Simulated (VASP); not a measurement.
# Zr2CO2 in VASP: single point with PBEsol+D4

Aim: the single point of Zr2CO2 with PBEsol+D4.

Program: VASP 6.6.1. These are calculated values, not measurements. Logs are shortened: lines on timing, memory, paths and dates and some standing lists are left out, and cuts for length are marked.

## Step 1: The cell of the first run

The cell holds a slab with vacuum, 5 atoms: a = 3.202 Å, b = 3.202 Å, c = 25.940 Å, α = 90.00°, β = 90.00°, γ = 120.00°.

## Step 2: Single point, PBEsol+D4

INCAR reads:

```
SYSTEM = Zr2CO2
  PREC = Accurate
  ENCUT = 520
  EDIFF = 1E-6
  ISMEAR = 0
  SIGMA = 0.04
  LREAL = .FALSE.
  LASPH = .TRUE.
  NELM = 120
  ALGO = Normal
  ISIF = 2
  LWAVE = .FALSE.
  LCHARG = .TRUE.
  LDIPOL = .TRUE.
  IDIPOL = 3
  DIPOL = 0.5 0.5 0.615
  GGA = PS
  IVDW = 13
  LELF = .TRUE.
  LVHAR = .TRUE.
  LVACPOTAV = .TRUE.
  NBANDS = 28
  GGA_COMPAT = .FALSE.
  NELMDL = -8
```

KPOINTS reads:

```
regular mesh
0
G
  12 12 1
  0 0 0
```

POSCAR reads:

```
Zr2CO2
1.0
    3.2016172665      0.0000000000      0.0000000000
   -1.6008086332      2.7726818860      0.0000000000
    0.0000000000      0.0000000000     25.9400000000
O Zr C
2 2 1
Direct
    0.3333333333      0.6666666667      0.5246824608
    0.6666666667      0.3333333333      0.7053584125
    0.6666666667      0.3333333333      0.5610145230
    0.3333333333      0.6666666667      0.6687170852
    0.0000000000      0.0000000000      0.6148601078
```

Potentials or basis: VASP PAW PBE potentials, release 64 (O, Zr_sv, C).

On the command line:

```
cat potpaw_PBE.64/O/POTCAR potpaw_PBE.64/Zr_sv/POTCAR potpaw_PBE.64/C/POTCAR > POTCAR
mpirun -np 1 vasp_std > vasp.out
```

OUTCAR:

```text
SYSTEM = Zr2CO2
   PREC = Accurate
   ENCUT = 520
   EDIFF = 1E-6
   ISMEAR = 0
   LREAL = .FALSE.
   LASPH = .TRUE.
   NELM = 120
   ISIF = 2
   GGA = PS
   IVDW = 13
   NELMDL = -8

 ion  position               nearest neighbor table
   1  0.333  0.667  0.525-   3 2.07   3 2.07   3 2.07
   2  0.667  0.333  0.705-   4 2.08   4 2.08   4 2.08
   3  0.667  0.333  0.561-   1 2.07   1 2.07   1 2.07   5 2.32   5 2.32   5 2.32   4 3.35   4 3.35
                             4 3.35
   4  0.333  0.667  0.669-   2 2.08   2 2.08   2 2.08   5 2.32   5 2.32   5 2.32   3 3.35   3 3.35
                             3 3.35
   5  0.000  0.000  0.615-   3 2.32   3 2.32   3 2.32   4 2.32   4 2.32   4 2.32

  LATTYP: Found a hexagonal cell.
 ALAT       =     3.2016172665
 C/A-ratio  =     8.1021552049

  Lattice vectors:

 A1 = (   3.2016172665,   0.0000000000,   0.0000000000)
 A2 = (  -1.6008086332,   2.7726818860,   0.0000000000)
 A3 = (   0.0000000000,   0.0000000000,  25.9400000000)

Analysis of symmetry for initial positions (statically):
=====================================================================
 Subroutine PRICEL returns:
 Original cell was already a primitive cell.

 Routine SETGRP: Setting up the symmetry group for a
 hexagonal supercell.

 Subroutine GETGRP returns: Found  6 space group operations
 (whereof  6 operations were pure point group operations)
 out of a pool of 24 trial point group operations.

The static configuration has the point symmetry C_3v.

Analysis of symmetry for dynamics (positions and initial velocities):
=====================================================================
 Subroutine PRICEL returns:
 Original cell was already a primitive cell.

 Routine SETGRP: Setting up the symmetry group for a
 hexagonal supercell.

 Subroutine GETGRP returns: Found  6 space group operations
 (whereof  6 operations were pure point group operations)
 out of a pool of 24 trial point group operations.

The dynamic configuration has the point symmetry C_3v.

 Subroutine INISYM returns: Found  6 space group operations
 (whereof  6 operations are pure point group operations),
 and found     1 'primitive' translations

----------------------------------------------------------------------------------------

                                     Primitive cell

  volume of cell :     230.2711

  direct lattice vectors                    reciprocal lattice vectors
     3.201617267  0.000000000  0.000000000     0.312342144  0.180330821  0.000000000
    -1.600808633  2.772681886  0.000000000     0.000000000  0.360661641  0.000000000
     0.000000000  0.000000000 25.940000000     0.000000000  0.000000000  0.038550501

  length of vectors
     3.201617267  3.201617266 25.940000000     0.360661641  0.360661641  0.038550501

  position of ions in fractional coordinates (direct lattice)
     0.333333333  0.666666667  0.524682461
     0.666666667  0.333333333  0.705358412
     0.666666667  0.333333333  0.561014523
     0.333333333  0.666666667  0.668717085
     0.000000000  0.000000000  0.614860108

  ion indices of the primitive-cell ions
   primitive index   ion index
                 1           1
                 2           2
                 3           3
                 4           4
                 5           5

----------------------------------------------------------------------------------------

 KPOINTS: regular mesh

Automatic generation of k-mesh.
 Grid dimensions read from file:
 generate k-points for:   12   12    1

 Generating k-lattice:

  Cartesian coordinates                     Fractional coordinates (reciprocal lattice)
     0.026028512  0.015027568  0.000000000     0.083333333 -0.000000000  0.000000000
     0.000000000  0.030055137  0.000000000     0.000000000  0.083333333  0.000000000
     0.000000000  0.000000000  0.038550501     0.000000000  0.000000000  1.000000000

  Length of vectors
     0.030055137  0.030055137  0.038550501

  Shift w.r.t. Gamma in fractional coordinates (k-lattice)
     0.000000000  0.000000000  0.000000000

 Subroutine IBZKPT returns following result:
 ===========================================

 Found     19 irreducible k-points:

 Following reciprocal coordinates:
            Coordinates               Weight
  0.000000  0.000000  0.000000      1.000000
  0.083333  0.000000  0.000000      6.000000
  0.166667  0.000000  0.000000      6.000000
  0.250000  0.000000  0.000000      6.000000
  0.333333  0.000000  0.000000      6.000000
  0.416667  0.000000  0.000000      6.000000
[... 11 lines left out ...]
  0.333333  0.250000  0.000000     12.000000
  0.333333  0.333333  0.000000      2.000000
   k-points           NKPTS =     19   k-points in BZ     NKDIM =     19   number of bands    NBANDS=     28
   number of dos      NEDOS =    301   number of ions     NIONS =      5
   total plane-waves  NPLWV = 112896
   dimension x,y,z NGX =    24 NGY =   24 NGZ =  196
   dimension x,y,z NGXF=    48 NGYF=   48 NGZF=  392
   ions per type =               2   2   1
   NGX,Y,Z   is equivalent  to a cutoff of  12.46, 12.46, 12.56 a.u.
   NGXF,Y,Z  is equivalent  to a cutoff of  24.92, 24.92, 25.12 a.u.
 SYSTEM =  Zr2CO2
   PREC   = accura    normal or accurate (medium, high low for compatibility)
   ISTART =      0    job   : 0-new  1-cont  2-samecut
   ICHARG =      2    charge: 1-file 2-atom 10-const
   ISPIN  =      1    spin polarized calculation?
   LNONCOLLINEAR =      F non collinear calculations
   LSORBIT =      F    spin-orbit coupling
   LASPH  =      T    aspherical Exc in radial PAW
   ENCUT  =  520.0 eV  38.22 Ry    6.18 a.u.   5.95  5.95 48.23*2*pi/ulx,y,z
   NELM   =    120;   NELMIN=  2; NELMDL= -8     # of ELM steps
   EDIFF  = 0.1E-05   stopping-criterion for ELM
   LREAL  =      F    real-space projection
   EDIFFG = 0.1E-04   stopping-criterion for IOM
   NSW    =      0    number of steps for IOM
   IBRION =     -1    ionic relax: 0-MD 1-quasi-New 2-CG
   NFREE  =      0    steps in history (QN), initial steepest desc. (CG)
   ISIF   =      2    stress and relaxation
   ISYM   =      2    0-nonsym 1-usesym 2-fastsym
   POTIM  = 0.5000    time-step for ionic-motion
   TEBEG  =    0.0;   TEEND  =   0.0 temperature during run
   PSTRESS=    0.0 pullay stress
   NELECT =      40.0000    total number of electrons
   NUPDOWN=      -1.0000    fix difference up-down
   EMIN   =  10.00;   EMAX   =-10.00  energy-range for DOS
   EFERMI =   0.00;   METHOD = LEGACY
   ISMEAR =     0;   SIGMA  =   0.04  broadening in eV -4-tet -1-fermi 0-gaus
   EFERMI_NEDOS =   21; number of points for ismear=-14 and -15
   IALGO  =     38    algorithm
   IMIX   =      4    mixing-type and parameters
     AMIX     =   0.40;   BMIX     =  1.00
     AMIX_MAG =   1.60;   BMIX_MAG =  1.00
  volume/ion in A,a.u.               =      46.05       310.79
  Fermi-wavevector in a.u.,A,eV,Ry     =   0.913443  1.726158 11.352416  0.834379
  Thomas-Fermi vector in A             =   2.037956
   LORBIT       =      0    0 simple, 1 ext, 2 COOP (PROOUT), +10 PAW based schemes
   GGA     = PS    functional components
   LHFCALC =     F    Hartree Fock is set to
   AEXX    =    0.0000 exact exchange contribution
   IVDW    =    13    specifies the selected vdW correction
   LEPSILON=     F    determine dielectric tensor
   LRPA    =     F    only Hartree local field effects (RPA)
 non-spin polarized calculation
 Gauss-broadening in eV      SIGMA  =   0.04
  energy-cutoff  :      520.00
  volume of cell :      230.27
 maximum number of plane-waves:      6270
 NGX is ok and might be reduce to    24
   NGX = 11   NGY = 11   NGZ = 97

 dipolmoment           0.000000      0.000000     -0.000000 electrons x Angstroem

 number of electron      40.0000005 magnetization

 dipolmoment           0.000000      0.000000      0.003153 electrons x Angstroem

 Free energy of the ion-electron system (eV)
  ---------------------------------------------------
  ext. energy  EPLUGINS =         0.00000000
  ---------------------------------------------------
  free energy    TOTEN  =       -49.46010999 eV

  energy without entropy =      -49.46010999  energy(sigma->0) =      -49.46010999

 E-fermi :  -1.5723     XC(G=0):  -3.5167

 val. band max:       -1.8272843301   @ k =   0.0000   0.0000   0.0000
 cond. band min:      -1.0920592961   @ k =   0.5000   0.0000   0.0000
 fundamental gap:      0.7352250340
 Fermi energy:        -1.5722918805

 k-point     1 :       0.0000    0.0000    0.0000
  band No.  band energies     occupation
      1     -50.3074      2.00000
      2     -50.2599      2.00000
      3     -28.8466      2.00000
      4     -28.4397      2.00000
      5     -28.0441      2.00000
      6     -28.0441      2.00000
[... 20 lines left out ...]
     27       2.8273      0.00000
     28       3.3401      0.00000

 k-point     2 :       0.0833    0.0000    0.0000
  band No.  band energies     occupation
      1     -50.2986      2.00000
      2     -50.2526      2.00000
      3     -28.8224      2.00000
      4     -28.4520      2.00000
      5     -28.1149      2.00000
      6     -28.0975      2.00000
[... 20 lines left out ...]
     27       2.9925      0.00000
     28       3.2888      0.00000

 k-point     3 :       0.1667    0.0000    0.0000
  band No.  band energies     occupation
      1     -50.2746      2.00000
      2     -50.2326      2.00000
      3     -28.7550      2.00000
      4     -28.5440      2.00000
      5     -28.3476      2.00000
      6     -28.2131      2.00000
[... 20 lines left out ...]
     27       3.2474      0.00000
     28       3.4482      0.00000

 k-point     4 :       0.2500    0.0000    0.0000
  band No.  band energies     occupation
      1     -50.2412      2.00000
      2     -50.2055      2.00000
      3     -28.7795      2.00000
      4     -28.6937      2.00000
      5     -28.6132      2.00000
      6     -28.2420      2.00000
[... 20 lines left out ...]
     27       3.6100      0.00000
     28       4.0162      0.00000

 k-point     5 :       0.3333    0.0000    0.0000
  band No.  band energies     occupation
      1     -50.2068      2.00000
      2     -50.1789      2.00000
      3     -29.0441      2.00000
      4     -28.9428      2.00000
      5     -28.5355      2.00000
      6     -28.2354      2.00000
[... 20 lines left out ...]
     27       4.3858      0.00000
     28       4.4536      0.00000

 k-point     6 :       0.4167    0.0000    0.0000
  band No.  band energies     occupation
      1     -50.1805      2.00000
      2     -50.1602      2.00000
      3     -29.2373      2.00000
      4     -29.1359      2.00000
      5     -28.4432      2.00000
      6     -28.2791      2.00000
[... 308 lines left out ...]
      5     -28.4969      2.00000
      6     -28.3956      2.00000
[... 20 lines left out ...]
     27       4.5266      0.00000
     28       5.8660      0.00000

 k-point    17 :       0.2500    0.2500    0.0000
  band No.  band energies     occupation
      1     -50.1706      2.00000
      2     -50.1537      2.00000
      3     -29.0828      2.00000
      4     -29.0535      2.00000
      5     -28.5272      2.00000
      6     -28.4425      2.00000
[... 20 lines left out ...]
     27       4.4798      0.00000
     28       5.6583      0.00000

 k-point    18 :       0.3333    0.2500    0.0000
  band No.  band energies     occupation
      1     -50.1560      2.00000
      2     -50.1458      2.00000
      3     -29.1124      2.00000
      4     -29.0689      2.00000
      5     -28.6439      2.00000
      6     -28.5309      2.00000
[... 20 lines left out ...]
     27       4.7749      0.00000
     28       5.7270      0.00000

 k-point    19 :       0.3333    0.3333    0.0000
  band No.  band energies     occupation
      1     -50.1498      2.00000
      2     -50.1437      2.00000
      3     -29.0587      2.00000
      4     -29.0388      2.00000
      5     -28.7479      2.00000
      6     -28.6116      2.00000
[... 20 lines left out ...]
     27       5.2868      0.00000
     28       5.2878      0.00000

------------------------ aborting loop because EDIFF is reached ----------------------------------------

  DFT-D4 for vdW energy calculation

  Edisp (eV):   -0.43432

  FORCE on cell =-STRESS in cart. coord.  units (eV):
  Direction    XX          YY          ZZ          XY          YZ          ZX
  --------------------------------------------------------------------------------------
  -------------------------------------------------------------------------------------
  Total       4.96481     4.96481     0.23566     0.00000     0.00000     0.00000
  in kB      34.54408    34.54408     1.63964     0.00000     0.00000     0.00000
  external pressure =       23.58 kB  Pullay stress =        0.00 kB

 VOLUME and BASIS-vectors are now :
 -----------------------------------------------------------------------------
  energy-cutoff  :      520.00
  volume of cell :      230.27
      direct lattice vectors                 reciprocal lattice vectors
     3.201617267  0.000000000  0.000000000     0.312342144  0.180330821  0.000000000
    -1.600808633  2.772681886  0.000000000     0.000000000  0.360661641  0.000000000
     0.000000000  0.000000000 25.940000000     0.000000000  0.000000000  0.038550501

 POSITION                                       TOTAL-FORCE (eV/Angst)
 -----------------------------------------------------------------------------------
     -0.00000      1.84845     13.61026        -0.000000      0.000000     -0.161140
      1.60081      0.92423     18.29700         0.000000     -0.000000      0.040390
      1.60081      0.92423     14.55272         0.000000     -0.000000      0.114034
     -0.00000      1.84845     17.34652        -0.000000      0.000000     -0.006678
      0.00000      0.00000     15.94947         0.000000     -0.000000      0.013393
 -----------------------------------------------------------------------------------
    total drift:                               -0.000000     -0.000000     -0.000476

  FREE ENERGIE OF THE ION-ELECTRON SYSTEM (eV)
  ---------------------------------------------------
  free  energy   TOTEN  =       -49.8944324980 eV

  energy  without entropy=      -49.8944324980  energy(sigma->0) =      -49.89443250

 vacuum level on the upper side and lower side of the slab         3.687         3.622
```

Wall time 5.2 min (1 thread of Intel Xeon (Emerald Rapids), shared host); peak memory 0.39 GiB.

What came out:

```yaml
Free_energy: -49.8944 eV
Largest_force: 0.161 eV/Å
Band_gap_on_the_k_mesh: 0.74 eV (least direct gap 1.68 eV)
Dispersion_energy_per_atom: -0.087 eV
```

Forces on the atoms (eV/Å):
```
O    0.000  0.000 -0.161
O    0.000  0.000  0.040
Zr   0.000  0.000  0.114
Zr   0.000  0.000 -0.007
C    0.000  0.000  0.013
```

Levels at points of the mesh, in eV from the valence-band top:
```tsv
k point	band 18	band 19	band 20	band 21	band 22	band 23
(0.00, 0.00, 0.00)	-1.40	0.00	0.00	1.94	1.94	2.24
(0.50, 0.00, 0.00)	-3.04	-1.49	-0.95	0.74	3.07	4.38
```

Caveat: semilocal functionals underestimate gaps, and a narrow one can read as zero; the PAW data sets were made with another functional, which shifts forces and pressure a little.
